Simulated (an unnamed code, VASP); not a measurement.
**GaP in two plane-wave programs**

Wanted: the spread between two codes on one cell, functional and k mesh. The cell is taken from a series of runs on this material, whose earlier steps may have relaxed, scaled, displaced or heated it; both programs get it as it stands.

Main program and level: unnamed code; plane waves, with VASP 6.6.1 beside it; LDA.

### 1. Starting point

The cell holds 2 atoms: 1 Ga and 1 P. Cell: a = 3.903 Å, b = 3.846 Å, c = 24.600 Å, α = 90.0°, β = 90.0°, γ = 120.5°. Vacuum lies along c.

Structure file:

```cif
data_structure
_symmetry_space_group_name_H-M 'P 1'
_symmetry_Int_Tables_number 1
_cell_length_a 3.9031
_cell_length_b 3.8459
_cell_length_c 24.6000
_cell_angle_alpha 90.000
_cell_angle_beta 90.000
_cell_angle_gamma 120.494
_cell_volume 318.19
loop_
_atom_site_label
_atom_site_type_symbol
_atom_site_fract_x
_atom_site_fract_y
_atom_site_fract_z
_atom_site_occupancy
Ga1 Ga 0.33224 0.66449 0.41257 1
P2 P 0.66776 0.33551 0.40044 1
```

### 2. The unnamed code: zone-centre phonons, LDA, pair 1

The unnamed code runs on its PAW soft_1 files.

Second derivatives magnify differences that forces hide, and they need a tight electronic threshold.

Input file input.yaml:

```yaml
crystal:
  lattice:
    - [3.903117133, 0.0, 0.0]
    - [-1.9515585665, 3.3139201874, 0.0]
    - [0.0, 0.0, 24.6]
  atoms:
    - { symbol: Ga, position: [0.3322440894, 0.6644881789, 0.412570443] }
    - { symbol: P, position: [0.6677559106, 0.3355118211, 0.4004376871] }
  periodic: [true, true, false]
kpoints:
  mp_grid: { grid: [9, 9, 1] }
hamiltonian:
  xc: lda
  pseudopotentials: { kind: paw, paw: { folder: soft_1 }, xc_functional: pbe }
scf:
  occupations: { method: fixed }
output:
  eigenvalues: true
phonons:
  method: dfpt
```

Launch:

```console
$ dft run input.yaml --threads 4 --pin off --max-ram 16384MiB --backend cpu --events-out ev --progress --plain --runs-dir out
```

Numbers of over 12 decimals in the logs are rounded to 6 here.

What it wrote:

```text
zone centre: on kpoints.mp_grid the ground state, and the responses unless they are solved on pairs of k-points, stand on 25 of the mesh's 81 k-points, reduced under 2 symmetry operations, with k and −k counted as one. Each operation leaves every solved displacement unchanged or reverses it
Engine: dft, aarch64-unknown-linux-gnu
Pseudopotentials: kind: paw
Pseudopotential: Ga, paw, valence charge 13, recommended cutoff 420 eV (normal), soft_1/Ga.paw
Pseudopotential: P, paw, valence charge 5, recommended cutoff 420 eV (normal), soft_1/P.paw
Functional definition: SPW92
  exchange = slater_x
  correlation = pw_c
Crystal: 2 atoms, lattice volume = 318.192 Å³
Basis set: ecut = 420 eV, 6279 PW (Γ), exchange–correlation on 54×54×360 points (8 copies of the dense FFT grid, shifted against one another)
Bands: 13, of which v1, the nominal top of the filled ones, is band 9 counted from 1 (8 counted from 0)
Symmetry: 2 space group operations
k-points: 25 of 81 (time reversal used)
Non-local potential: Ga, projectors of the file, l = 0: 2, l = 1: 2, l = 2: 3, l = 3: 1
Non-local potential: P, projectors of the file, l = 0: 2, l = 1: 2, l = 2: 1
PAW form: soft (Blöchl's): semilocal exchange-correlation on the pseudo side does not see the compensation charge
PAW frozen core: Ga, regenerated for the run's functional, and the local potential with it (the file was generated under x = pbe(κ = 0.804, μ = 0.219515), c = pbe(β = 0.066725))
PAW frozen core: P, regenerated for the run's functional, and the local potential with it (the file was generated under x = pbe(κ = 0.804, μ = 0.219515), c = pbe(β = 0.066725))
PAW one-centre angular grid: Ga, 590 points (default); XC on 64 Gauss nodes
PAW one-centre angular grid: P, 110 points (default); XC on 64 Gauss nodes
Initial density: superposition of atomic densities (neutral atoms: chi_scale 0, normalization atom)
Initial wavefunctions: pseudopotential atomic-orbital guess
Functional: x = slater, c = lda
SCF iter   1: F=—  HF=-4433.098666 eV  |F-HF|=—  |Δ(HF+E_count)|=         —  Δρ=1.74e-2  dr2=1.55e0  ethr=3.10e-3  ⟨swp⟩=7.7  Hψ=2242  notcnv=0  defer=44
preconditioner: auto → none  [insulator: Δε(μ)=1.788 eV  Ē_g=14.605 eV  n_scr=12 (ndim 8)  ℏωp=8.8 eV  f_vac=0.781  ε∞_Penn≈1.4]
SCF iter   2: F=—  HF=-4432.727451 eV  |F-HF|=—  |Δ(HF+E_count)|=   3.71e-1  Δρ=8.93e-3  dr2=4.81e-1  ethr=3.10e-3  ⟨swp⟩=4.5  Hψ=1026  notcnv=0  defer=49
SCF iter   3: F=—  HF=-4432.653405 eV  |F-HF|=—  |Δ(HF+E_count)|=   7.40e-2  Δρ=4.57e-3  dr2=1.55e-1  ethr=2.67e-3  ⟨swp⟩=4.3  Hψ=859  notcnv=0  defer=51
SCF iter   4: F=—  HF=-4432.625374 eV  |F-HF|=—  |Δ(HF+E_count)|=   2.80e-2  Δρ=2.20e-3  dr2=1.26e-2  ethr=8.58e-4  ⟨swp⟩=3.1  Hψ=675  notcnv=0  defer=50
SCF iter   5: F=—  HF=-4432.622461 eV  |F-HF|=—  |Δ(HF+E_count)|=   2.91e-3  Δρ=8.64e-4  dr2=1.27e-3  ethr=7.00e-5  ⟨swp⟩=3.1  Hψ=707  notcnv=0  defer=50
SCF iter   6: F=—  HF=-4432.622439 eV  |F-HF|=—  |Δ(HF+E_count)|=   2.27e-5  Δρ=1.89e-4  dr2=3.65e-5  ethr=7.05e-6  ⟨swp⟩=3.4  Hψ=684  notcnv=0  defer=50
SCF iter   7: F=—  HF=-4432.622453 eV  |F-HF|=—  |Δ(HF+E_count)|=   1.44e-5  Δρ=2.70e-5  dr2=3.28e-6  ethr=2.03e-7  ⟨swp⟩=2.7  Hψ=611  notcnv=0  defer=50
SCF iter   8: F=—  HF=-4432.622453 eV  |F-HF|=—  |Δ(HF+E_count)|=   2.12e-7  Δρ=3.18e-6  dr2=2.33e-8  ethr=1.82e-8  ⟨swp⟩=2.6  Hψ=475  notcnv=0  defer=48
SCF iter   9: F=—  HF=-4432.622457 eV  |F-HF|=—  |Δ(HF+E_count)|=   4.46e-6  Δρ=6.80e-7  dr2=1.03e-9  ethr=1.30e-10  ⟨swp⟩=3.6  Hψ=742  notcnv=0  defer=45
SCF iter  10: F=-4432.622457 eV  HF=-4432.622457 eV  |F-HF|=1.91e-11  |Δ(HF+E_count)|=  3.46e-11  Δρ=1.15e-7  dr2=4.68e-11  ethr=1.00e-12  ⟨swp⟩=21.6  Hψ=3565  notcnv=0
SCF 1 converged in 10 iterations: F = -4432.622457 eV  dr2 = 4.68e-11
  greatest PAW one-centre occupation: 0.995 electrons in one spin orbital (limit 2), on the Ga atom at site 0 (counted from 0), in its partial waves of l = 2
DFPT response loops at Γ: preconditioner auto → none (the input reference at scf.mixing.eps_inf says where Resta's filter doesn't serve); β = 0.50; Broyden in place of MSR1
SCF converged after 10 iterations
Free energy (F): -4432.622457 eV
Harris-Foulkes:  -4432.622457 eV  (|F-HF|=1.91e-11)
Internal energy: -4432.622457 eV  (E = F + TS)
E sigma→0 (E₀):  -4432.622457 eV
Fermi energy:    -5.550640 eV
--- Per-component energies (eV) ---
  E_band       = -282.881359
  E_kinetic    = 179.601614
  E_local      = -14196.253967  (includes V_loc(G=0)·N_el)
  E_nonlocal   = -58.329851
  E_hartree    = 7162.162495
  E_xc         = -134.178354
  E_vxc        = -116.234316  (∫ρ·V_xc dr)
  E_paw        = -2443.511802  (= ΣΔE_a)
  E_vpaw       = -415.989928  (= ΣTr[D̂ρ^β])
  E_aug_tail   = -0.000222  (compensation charges beyond the density's cutoff)
  E_ewald      = 5056.041797
  E_core_change = 1.845833  (= ΣΔE_core)
  E_smearing   = -0.000000  (= −TS)
  E_closure    = 0.000000  (closes the sum)
  Σ components = -4432.622457   (vs F -4432.622457, Δ=0.00e0)
--- Band table (eV; the first three rows and the last of 25) ---
  k-point 0: bands = [... 5 lower, -16.7738, -7.9008, -6.2327, -6.0658, -4.0225, -1.5865 (-1.5866°), -0.9100, -0.7947]
  k-point 1: bands = [... 5 lower, -16.6426, -7.8333, -7.1611, -6.4885, -3.1910, -1.4851 (-1.4851°), -0.7945, -0.3779]
  k-point 2: bands = [... 5 lower, -16.2566, -9.0731, -7.2707, -7.0141, -2.9877, -1.4324 (-1.4323°), -0.1588, 0.3692]
  k-point 24: bands = [... 5 lower, -15.3982, -11.0662, -8.4808, -6.3616, -2.5739, -0.6713, 0.0914, 0.7428]
  ° read free of the cell's end (the report's vacuum.weakly_bound_levels)
--- Phonons (Γ-DFPT): 6 representative perturbations + reference, on 25 of 81 k-points (Σ response iterations 25) ---
  k mesh reduced under 2 symmetry operations, with k and −k counted as one. Each operation leaves every solved displacement unchanged or reverses it
  ASR residual: 1.722e-4 → 0.000e0 eV/Å²; symmetrization residual: 2.450e-6 eV/Å²
  ASR residual per site (eV/Å²): 1.43e-4 1.72e-4
  Γ frequencies (cm⁻¹): 0.00 0.00 0.00 104.22 421.64 426.23
  non-analytic LO–TO correction: not included (Born effective charges unavailable; polar crystals: no LO–TO splitting at Γ)
```

Elapsed: 18 s, on 4 threads of Arm Neoverse V2, shared host; peak memory 0.75 GiB.

In the SCF lines HF is the Harris–Foulkes energy and dr2 the Hartree energy of the density residual, in eV; the loop may stop once dr2 is under the threshold and the program's other checks hold. Hψ counts applications of the Hamiltonian.

[end of part 1 of 3]

[Lines on the potential files, build, host, timing and source positions are cut from VASP's logs without a mark.]

[Logs are printed without paths, hosts, clocks, repeated set-up lines and the standing remarks that a program may print on its own settings, such as how far it seeks lower states.]

[Hosts, paths, dates, database ids (printed as entryN), source tags and the programs' standing remarks are cut or masked in the printed files.]

[VASP runs that did not converge can be left out without a line of their own.]
